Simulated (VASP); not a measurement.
# Ta2SiC (P4/mmm) in VASP: settings compared

One crystal, Ta2SiC, is run at these levels: PBE, LDA, PBE+TS-HI; tasks: relaxation of cell and atoms, relaxation of the atoms, electron localisation function.

Program: VASP 6.6.1. These are calculated values, not measurements. Logs are shortened: lines on timing, memory, paths and dates and some standing lists are left out, and cuts for length are marked.

## 1. Starting point

Symmetry: P4/mmm, No. 123, tetragonal system. The conventional cell has a = 2.726 Å, b = 2.726 Å, c = 9.429 Å, α = 90.00°, β = 90.00°, γ = 90.00°. Around Ta (site symmetry 4mm) lie 1 C at 2.06 Å. Si (site symmetry 4/mmm) has 2 Ta at 2.66 Å and 4 Si at 2.73 Å as nearest neighbours. Around C (site symmetry 4/mmm) lie 2 Ta at 2.06 Å.

The cell was built by a generator and needn't be a form met in nature.

## 2. Relaxation of cell and atoms, PBE

INCAR

```
PREC     = Accurate       # precision mode
ENCUT    = 600            # plane-wave cutoff, eV
EDIFF    = 1E-6           # SCF threshold, eV
ISMEAR   = 0              # smearing method
SIGMA    = 0.05           # smearing width, eV
LREAL    = F              # projectors in reciprocal space
LASPH    = T              # aspherical terms in the spheres
NELM     = 60             # most SCF steps
ALGO     = Fast           # electronic algorithm
ISIF     = 3              # what is computed and relaxed
LWAVE    = F              # write WAVECAR
LCHARG   = F              # write CHGCAR
GGA      = PE             # functional
IBRION   = 2              # ionic algorithm
NSW      = 40             # ionic steps
EDIFFG   = -0.01          # ionic threshold
```

KPOINTS

```
Automatic mesh
0
Gamma
  10 10 3
```

POSCAR

```
Ta2SiC
1.0
    2.7255100000      0.0000000000      0.0000000000
    0.0000000000      2.7255100000      0.0000000000
    0.0000000000      0.0000000000      9.4291200000
Ta Si C
2 1 1
Direct
    0.0000000000      0.0000000000      0.7816400000
    0.0000000000      0.0000000000      0.2183600000
    0.0000000000      0.0000000000      0.5000000000
    0.0000000000      0.0000000000      0.0000000000
```

Potentials or basis: VASP PAW PBE potentials, release 64 (Ta_pv, Si, C).

Launch:

```console
cat potpaw_PBE.64/Ta_pv/POTCAR potpaw_PBE.64/Si/POTCAR potpaw_PBE.64/C/POTCAR > POTCAR
mpirun -np 1 vasp_std > vasp.out
```

OUTCAR:

```text
PREC = Accurate
   ENCUT = 600
   EDIFF = 1E-6
   ISMEAR = 0
   LREAL = F
   LASPH = T
   NELM = 60
   ISIF = 3
   GGA = PE
   IBRION = 2
   NSW = 40
   EDIFFG = -0.01

 ion  position               nearest neighbor table
   1  0.000  0.000  0.782-   4 2.06   3 2.66
   2  0.000  0.000  0.218-   4 2.06   3 2.66
   3  0.000  0.000  0.500-   1 2.66   2 2.66
   4  0.000  0.000  0.000-   1 2.06   2 2.06

  LATTYP: Found a simple tetragonal cell.
 ALAT       =     2.7255100000
 C/A-ratio  =     3.4595800419

  Lattice vectors:

 A1 = (   2.7255100000,   0.0000000000,   0.0000000000)
 A2 = (   0.0000000000,   2.7255100000,   0.0000000000)
 A3 = (   0.0000000000,   0.0000000000,   9.4291200000)

Analysis of symmetry for initial positions (statically):
=====================================================================
 Subroutine PRICEL returns:
 Original cell was already a primitive cell.

 Routine SETGRP: Setting up the symmetry group for a
 simple tetragonal supercell.

 Subroutine GETGRP returns: Found 16 space group operations
 (whereof 16 operations were pure point group operations)
 out of a pool of 16 trial point group operations.

The static configuration has the point symmetry D_4h.

Analysis of symmetry for dynamics (positions and initial velocities):
=====================================================================
 Subroutine PRICEL returns:
 Original cell was already a primitive cell.

 Routine SETGRP: Setting up the symmetry group for a
 simple tetragonal supercell.

 Subroutine GETGRP returns: Found 16 space group operations
 (whereof 16 operations were pure point group operations)
 out of a pool of 16 trial point group operations.

The dynamic configuration has the point symmetry D_4h.

 Subroutine INISYM returns: Found 16 space group operations
 (whereof 16 operations are pure point group operations),
 and found     1 'primitive' translations

----------------------------------------------------------------------------------------

                                     Primitive cell

  volume of cell :      70.0433

  direct lattice vectors                    reciprocal lattice vectors
     2.725510000  0.000000000  0.000000000     0.366903809  0.000000000  0.000000000
     0.000000000  2.725510000  0.000000000     0.000000000  0.366903809  0.000000000
     0.000000000  0.000000000  9.429120000     0.000000000  0.000000000  0.106054436

  length of vectors
     2.725510000  2.725510000  9.429120000     0.366903809  0.366903809  0.106054436

  position of ions in fractional coordinates (direct lattice)
     0.000000000  0.000000000  0.781640000
     0.000000000  0.000000000  0.218360000
     0.000000000  0.000000000  0.500000000
     0.000000000  0.000000000  0.000000000

  ion indices of the primitive-cell ions
   primitive index   ion index
                 1           1
                 2           2
                 3           3
                 4           4

----------------------------------------------------------------------------------------

 KPOINTS: Automatic mesh

Automatic generation of k-mesh.
 Grid dimensions read from file:
 generate k-points for:   10   10    3

 Generating k-lattice:

  Cartesian coordinates                     Fractional coordinates (reciprocal lattice)
     0.036690381  0.000000000  0.000000000     0.100000000  0.000000000  0.000000000
     0.000000000  0.036690381  0.000000000     0.000000000  0.100000000  0.000000000
     0.000000000  0.000000000  0.035351479     0.000000000  0.000000000  0.333333333

  Length of vectors
     0.036690381  0.036690381  0.035351479

  Shift w.r.t. Gamma in fractional coordinates (k-lattice)
     0.000000000  0.000000000  0.000000000

 Subroutine IBZKPT returns following result:
 ===========================================

 Found     42 irreducible k-points:

 Following reciprocal coordinates:
            Coordinates               Weight
  0.000000  0.000000  0.000000      1.000000
  0.100000  0.000000  0.000000      4.000000
  0.200000  0.000000  0.000000      4.000000
  0.300000  0.000000  0.000000      4.000000
  0.400000  0.000000  0.000000      4.000000
  0.500000  0.000000  0.000000      2.000000
[... 16 lines left out ...]
  0.100000  0.000000  0.333333      8.000000
  0.200000  0.000000  0.333333      8.000000
 [... further k-points ...]
   k-points           NKPTS =     42   k-points in BZ     NKDIM =     42   number of bands    NBANDS=     19
   number of dos      NEDOS =    301   number of ions     NIONS =      4
   total plane-waves  NPLWV =  46080
   dimension x,y,z NGX =    24 NGY =   24 NGZ =   80
   dimension x,y,z NGXF=    48 NGYF=   48 NGZF=  160
   ions per type =               2   1   1
   NGX,Y,Z   is equivalent  to a cutoff of  14.64, 14.64, 14.10 a.u.
   NGXF,Y,Z  is equivalent  to a cutoff of  29.28, 29.28, 28.21 a.u.
 SYSTEM =  unknown system
   PREC   = accura    normal or accurate (medium, high low for compatibility)
   ISTART =      0    job   : 0-new  1-cont  2-samecut
   ICHARG =      2    charge: 1-file 2-atom 10-const
   ISPIN  =      1    spin polarized calculation?
   LNONCOLLINEAR =      F non collinear calculations
   LSORBIT =      F    spin-orbit coupling
   LASPH  =      T    aspherical Exc in radial PAW
   ENCUT  =  600.0 eV  44.10 Ry    6.64 a.u.   5.44  5.44 18.83*2*pi/ulx,y,z
   NELM   =     60;   NELMIN=  2; NELMDL= -5     # of ELM steps
   EDIFF  = 0.1E-05   stopping-criterion for ELM
   LREAL  =      F    real-space projection
   EDIFFG = -.1E-01   stopping-criterion for IOM
   NSW    =     40    number of steps for IOM
   IBRION =      2    ionic relax: 0-MD 1-quasi-New 2-CG
   NFREE  =      1    steps in history (QN), initial steepest desc. (CG)
   ISIF   =      3    stress and relaxation
   ISYM   =      2    0-nonsym 1-usesym 2-fastsym
   POTIM  = 0.5000    time-step for ionic-motion
   TEBEG  =    0.0;   TEEND  =   0.0 temperature during run
   PSTRESS=    0.0 pullay stress
   NELECT =      30.0000    total number of electrons
   NUPDOWN=      -1.0000    fix difference up-down
   EMIN   =  10.00;   EMAX   =-10.00  energy-range for DOS
   EFERMI =   0.00;   METHOD = LEGACY
   ISMEAR =     0;   SIGMA  =   0.05  broadening in eV -4-tet -1-fermi 0-gaus
   EFERMI_NEDOS =   21; number of points for ismear=-14 and -15
   IALGO  =     68    algorithm
   IMIX   =      4    mixing-type and parameters
     AMIX     =   0.40;   BMIX     =  1.00
     AMIX_MAG =   1.60;   BMIX_MAG =  1.00
  volume/ion in A,a.u.               =      17.51       118.17
  Fermi-wavevector in a.u.,A,eV,Ry     =   1.234032  2.331982 20.719420  1.522834
  Thomas-Fermi vector in A             =   2.368738
   LORBIT       =      0    0 simple, 1 ext, 2 COOP (PROOUT), +10 PAW based schemes
   GGA     = PE    functional components
   LHFCALC =     F    Hartree Fock is set to
   AEXX    =    0.0000 exact exchange contribution
   IVDW    =     0    specifies the selected vdW correction
   LEPSILON=     F    determine dielectric tensor
   LRPA    =     F    only Hartree local field effects (RPA)
 conjugate gradient relaxation of ions
 non-spin polarized calculation
 RMM-DIIS sequential band-by-band and
 Gauss-broadening in eV      SIGMA  =   0.05
  energy-cutoff  :      600.00
  volume of cell :       70.04
 maximum number of plane-waves:      2373
 NGX is ok and might be reduce to    24
   NGX = 11   NGY = 11   NGZ = 37

--------------------------------------- Ionic step        1  -------------------------------------------

 number of electron      29.9999996 magnetization

 Free energy of the ion-electron system (eV)
  ---------------------------------------------------
  ext. energy  EPLUGINS =         0.00000000
  ---------------------------------------------------
  free energy    TOTEN  =       -33.14549891 eV

  energy without entropy =      -33.14399690  energy(sigma->0) =      -33.14474791

------------------------ aborting loop because EDIFF is reached ----------------------------------------

  FORCE on cell =-STRESS in cart. coord.  units (eV):
  Direction    XX          YY          ZZ          XY          YZ          ZX
  --------------------------------------------------------------------------------------
  -------------------------------------------------------------------------------------
  Total       -0.0355265     -0.0355265     -0.1002541      0.0000000     -0.0000000      0.0000000
  in kB       -0.8126359     -0.8126359     -2.2932220      0.0000000     -0.0000000      0.0000000
  external PRESSURE =      -1.3061646 kB  Pullay stress =       0.0000000 kB
[... 99 lines left out ...]
  energy  without entropy=      -33.1442636511  energy(sigma->0) =      -33.14509192

--------------------------------------- Ionic step        4  -------------------------------------------

 number of electron      29.9999997 magnetization

 Free energy of the ion-electron system (eV)
  ---------------------------------------------------
  ext. energy  EPLUGINS =         0.00000000
  ---------------------------------------------------
  free energy    TOTEN  =       -33.14623227 eV

  energy without entropy =      -33.14464005  energy(sigma->0) =      -33.14543616

 E-fermi :   4.9596     XC(G=0): -11.1377

 val. band max:        4.9308045567   @ k =   0.5000   0.2000   0.3333
 cond. band min:       5.0088972464   @ k =   0.3000   0.2000   0.3333
 fundamental gap:      0.0780926897
 Fermi energy:         4.9596269813

 k-point     1 :       0.0000    0.0000    0.0000
  band No.  band energies     occupation
      1     -29.3390      2.00000
      2     -29.3245      2.00000
      3     -28.6203      2.00000
      4     -28.6203      2.00000
      5     -28.6194      2.00000
      6     -28.6193      2.00000
[... 11 lines left out ...]
     18       8.7341      0.00000
     19       8.7341      0.00000
[... 489 lines left out ...]
      3     -29.0654      2.00000
      4     -29.0640      2.00000
      5     -28.5821      2.00000
      6     -28.5812      2.00000
[... 11 lines left out ...]
     18       6.9865      0.00000
     19       8.7926      0.00000

 [... further k-points ...]
[... 5 lines left out ...]
  --------------------------------------------------------------------------------------
  -------------------------------------------------------------------------------------
  Total       -0.0000997     -0.0000997     -0.0091500      0.0000000     -0.0000000      0.0000000
  in kB       -0.0022794     -0.0022794     -0.2092563      0.0000000     -0.0000000      0.0000000
  external PRESSURE =      -0.0712717 kB  Pullay stress =       0.0000000 kB
[... 19 lines left out ...]
  FREE ENERGIE OF THE ION-ELECTRON SYSTEM (eV)
  ---------------------------------------------------
  free  energy   TOTEN  =       -33.1462322727 eV

  energy  without entropy=      -33.1446400467  energy(sigma->0) =      -33.14543616

 reached required accuracy - stopping structural energy minimisation
```

Run time: 2 min. Hardware: 1 thread of Intel Xeon Platinum 8488C (Sapphire Rapids), shared host; peak memory 0.25 GiB.

What came out:

```yaml
Free_energy: -33.1462 eV
Relaxed_volume: 17.51 Å³/atom
Relaxed_cell: a = 2.724 Å, b = 2.724 Å, c = 9.440 Å, α = 90.00°, β = 90.00°, γ = 90.00°
Space_group_after_relaxing_to_0.05_Å: P4/mmm (No. 123)
Energy_gained_by_relaxing: 0.2 meV/atom
Ionic_steps: 4
Pressure_after_relaxing: 0.0 GPa
Largest_force_after_relaxing: 0.008 eV/Å
Band_gap_on_the_k_mesh: none (metal or under the smearing width)
```

Forces on the atoms (eV/Å):
```
Ta   0.000  0.000 -0.008
Ta   0.000  0.000  0.008
Si   0.000  0.000  0.000
C    0.000  0.000  0.000
```

The path:
```tsv
step	energy change (eV)	largest force (eV/Å)	pressure (GPa)	volume (Å³)
1	0.0000	0.1105	-0.13	70.04
2	-0.0003	0.0253	0.38	69.90
3	-0.0004	0.0296	0.20	69.95
4	-0.0007	0.0079	-0.01	70.06
```

Final structure:
```yaml
crystal:
  lattice:
    - [2.72423, 0.00000, 0.00000]
    - [0.00000, 2.72423, 0.00000]
    - [0.00000, 0.00000, 9.43992]
  atoms:
    - { symbol: Ta, position: [0.00000, 0.00000, 0.78243] }
    - { symbol: Ta, position: [0.00000, 0.00000, 0.21757] }
    - { symbol: Si, position: [0.00000, 0.00000, 0.50000] }
    - { symbol: C, position: [0.00000, 0.00000, 0.00000] }
```

Levels at points of the mesh, in eV from the Fermi level:
| k point | band 11 | band 12 | band 13 | band 14 | band 15 | band 16 | band 17 | band 18 | band 19 |
| --- | --- | --- | --- | --- | --- | --- | --- | --- | --- |
| (0.00, 0.00, 0.00) | -3.69 | -2.49 | -2.45 | -2.39 | 1.21 | 1.21 | 2.27 | 3.77 | 3.77 |
| (0.50, 0.00, 0.00) | -3.94 | -2.26 | -2.17 | -2.17 | 0.11 | 1.37 | 1.49 | 1.93 | 2.53 |
| (0.50, 0.50, 0.00) | -3.31 | -2.79 | -2.63 | -1.61 | -1.61 | -0.57 | -0.57 | 2.39 | 3.00 |

The run has no spin-orbit coupling, so splittings on Ta are missing.

## 3. Relaxation of the atoms, LDA

INCAR

```
PREC = Accurate
ENCUT = 520
EDIFF = 1E-6
ISMEAR = 0
SIGMA = 0.05
LREAL = F
LASPH = T
NELM = 80
ALGO = Normal
ISIF = 2
LWAVE = F
LCHARG = F
GGA = CA
IBRION = 2
NSW = 40
EDIFFG = -0.02
```

KPOINTS is that of step 2.

POSCAR is that of step 2.

Potentials or basis: VASP PAW LDA potentials, release 64 (Ta_pv, Si, C).

Launch:

```console
cat potpaw_LDA.64/Ta_pv/POTCAR potpaw_LDA.64/Si/POTCAR potpaw_LDA.64/C/POTCAR > POTCAR
mpirun -np 1 vasp_std > vasp.out
```

It took 60 s on 1 thread of Intel Xeon Platinum 8488C (Sapphire Rapids), shared host; peak memory 0.19 GiB.

It converged, with:

| Property | Result |
| --- | --- |
| Free energy | -36.4204 eV |
| Energy gained by relaxing | 1.6 meV/atom |
| Ionic steps | 3 |
| Pressure after relaxing | -6.7 GPa |
| Band gap on the k mesh | none (metal or under the smearing width) |

Stress tensor (GPa, compression positive):
```
-7.21  0.00  0.00
 0.00 -7.21  0.00
 0.00  0.00 -5.71
```

The path:
| step | energy change (eV) | largest force (eV/Å) | pressure (GPa) |
| --- | --- | --- | --- |
| 1 | 0.0000 | 0.3471 | -7.38 |
| 2 | -0.0064 | 0.0310 | -6.77 |
| 3 | -0.0064 | 0.0004 | -6.71 |

Final structure:
```
CELL_PARAMETERS angstrom
2.72551 0.00000 0.00000
0.00000 2.72551 0.00000
0.00000 0.00000 9.42912
ATOMIC_POSITIONS crystal
Ta 0.00000 0.00000 0.78358
Ta 0.00000 0.00000 0.21642
Si 0.00000 0.00000 0.50000
C 0.00000 0.00000 0.00000
```

Levels at points of the mesh, in eV from the Fermi level:
```tsv
k point	band 12	band 13	band 14	band 15	band 16	band 17	band 18	band 19
(0.00, 0.00, 0.00)	-2.48	-2.44	-2.28	1.12	1.12	2.24	3.70	3.70
(0.50, 0.00, 0.00)	-2.24	-2.18	-2.16	0.19	1.36	1.61	1.83	2.47
(0.50, 0.50, 0.00)	-2.77	-2.63	-1.57	-1.57	-0.61	-0.61	2.44	2.98
```

Spin-orbit coupling is left out, which matters for the levels of Ta.

## 4. Electron localisation function, PBE+TS-HI (cell strained at random at fixed volume)

INCAR

```
  PREC = Accurate
  ENCUT = 520
  EDIFF = 1E-6
  ISMEAR = -1
  SIGMA = 0.02
  LREAL = Auto
  LASPH = True
  NELM = 60
  ALGO = Normal
  ISIF = 2
  LWAVE = False
  LCHARG = True
  GGA = PE
  IVDW = 21
  LELF = True
```

KPOINTS

```
Automatic mesh
0
Gamma
  5 5 2
```

POSCAR

```
Ta2SiC
1.0
    2.7649890000     -0.0102430000     -0.0170720000
   -0.0102430000      2.7123550000     -0.0126620000
   -0.0590630000     -0.0438050000      9.3402670000
Ta Si C
2 1 1
Direct
    0.0000000000      0.0000000000      0.7816400000
    0.0000000000      0.0000000000      0.2183600000
    0.0000000000      0.0000000000      0.5000000000
    0.0000000000      0.0000000000      0.0000000000
```

Potentials or basis: VASP PAW PBE potentials, release 64 (Ta_pv, Si, C).

Launch:

```console
cat potpaw_PBE.64/Ta_pv/POTCAR potpaw_PBE.64/Si/POTCAR potpaw_PBE.64/C/POTCAR > POTCAR
mpirun -np 1 vasp_std > vasp.out
```

Run time: 74 s. Hardware: 1 thread of Intel Xeon Platinum 8488C (Sapphire Rapids), shared host; peak memory 0.18 GiB.

These settings aren't checked as converged (typed here: k = 5 × 5 × 2; LREAL = Auto): the numbers below hold their error.

Results:

* Free energy: -34.7293 eV
* Pressure: -1.7 GPa
* Largest force: 0.355 eV/Å
* Band gap on the k mesh: none (metal or under the smearing width)
* Hirshfeld charges: Ta +0.10; Si -0.04; C -0.17 e
* Dispersion energy per atom: -0.489 eV

Caveat: the k mesh is coarse (spacing up to 0.46 Å⁻¹), so the values aren't converged; pairwise dispersion overbinds metals, which lowers pressure and volume.

## 5. For comparison

An earlier run on the cell as given: functional PBE; potentials or basis VASP PAW PBE potentials, release 64 (Ta_pv, Si, C); cutoff 520 eV; k mesh 10 × 10 × 3; occupations fermi-dirac, width 0.05 eV; no spin polarisation.

- Pressure: -0.1 GPa
- Largest force: 0.108 eV/Å
- Band gap on the k mesh: none (metal or under the smearing width)

## 6. The runs side by side

| task | level | potentials or basis | cell | cutoff (eV) | smearing | gap on the mesh (eV) | pressure (GPa) | largest force (eV/Å) |
| --- | --- | --- | --- | --- | --- | --- | --- | --- |
| relaxation of cell and atoms | PBE | VASP PAW PBE potentials, release 64 (Ta_pv, Si, C) | relaxed | 600 | gaussian 0.05 eV | none | 0.0 | 0.01 |
| relaxation of the atoms | LDA | VASP PAW LDA potentials, release 64 (Ta_pv, Si, C) | atoms relaxed | 520 | gaussian 0.05 eV | none | -6.7 | - |
| single point | PBE | VASP PAW PBE potentials, release 64 (Ta_pv, Si, C) | as given | 520 | fermi-dirac 0.05 eV | none | -0.1 | 0.11 |

Alike in all rows: no spin polarisation; k mesh 10 × 10 × 3.

Absolute energies hang on the potentials; compare differences alone.
